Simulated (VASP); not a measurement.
Input:

```yaml
crystal:
  lattice:
    - [4.57261, 0.00000, 0.00000]
    - [0.00000, 7.46705, 0.00000]
    - [0.00000, 0.00000, 30.08886]
  atoms:
    - { symbol: K, position: [0.49407, 0.50000, 0.28564] }
    - { symbol: K, position: [0.83981, 0.00000, 0.35617] }
    - { symbol: K, position: [0.16639, 0.50000, 0.42837] }
    - { symbol: K, position: [0.50000, 0.00000, 0.50000] }
    - { symbol: K, position: [0.83361, 0.50000, 0.57163] }
    - { symbol: K, position: [0.16019, 0.00000, 0.64383] }
    - { symbol: K, position: [0.50593, 0.50000, 0.71436] }
```

All values below come from PBE GGA, VASP's PBE PAW potentials (set 64) (plane waves; VASP). Numerical set-up: PREC = Normal, 400 eV cut-off, 6×4×1 Γ-centred mesh, first-order Methfessel-Paxton smearing of 0.10 eV, potentials K_sv.

Task: Predict the energy per atom (σ→0), band gap (on the k-mesh) with the smallest direct gap where there is one.

Result: 
```json
{
  "band gap (on the k-mesh)": "none (metal, semimetal or under 0.01 eV)",
  "energy per atom (σ→0)": "-965 meV/atom"
}
```

Only differences to runs with the same potentials and settings are physical.

The cell is a thin slab with vacuum, built from K (bcc): (211) face.
